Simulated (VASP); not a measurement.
All values below come from r2SCAN meta-GGA, VASP's PBE PAW potentials (set 64) (plane waves; VASP).

Gaps are without spin-orbit coupling.

Question: Order these relaxed crystals by band gap, smallest first: Cr2O3, R-3c (167); SiO2, P4_2/mnm (136); GaN, P6_3mc (186); ZrPbO3, Pm-3m (221).

Answer: Cr2O3, R-3c (167) (1.86 eV), GaN, P6_3mc (186) (2.31 eV), ZrPbO3, Pm-3m (221) (2.84 eV), SiO2, P4_2/mnm (136) (6.49 eV)
